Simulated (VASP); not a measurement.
```
WO3
1.0
    3.80773     0.00000     0.00000
    0.00000     3.80773     0.00000
    0.00000     0.00000     3.80773
W O
1 3
Direct
  0.00000   0.00000   0.00000
  0.00000   0.00000   0.50000
  0.50000   0.00000   0.00000
  0.00000   0.50000   0.00000
```

The numbers are results of r2SCAN meta-GGA with spin-orbit coupling, VASP's PBE PAW potentials (set 64) (plane waves; VASP), not measurements. Settings: 520 eV cut-off, 5×5×5 Γ-centred mesh, Gaussian smearing of 0.050 eV, potentials W_sv O.

Task: Estimate the energy per atom (σ→0), band gap (over mesh and band path) with the smallest direct gap where there is one.

Result: 
The band gap (over mesh and band path) is 0.68 eV, the smallest direct gap (over mesh and band path) is 1.73 eV and the energy per atom (σ→0) comes out as -19.717 eV/atom.

Only differences to runs with the same potentials and settings are physical.

The structure comes from a computed database's WO3 entry (Pm-3m); how it stands against other phases isn't given here. It was relaxed first.
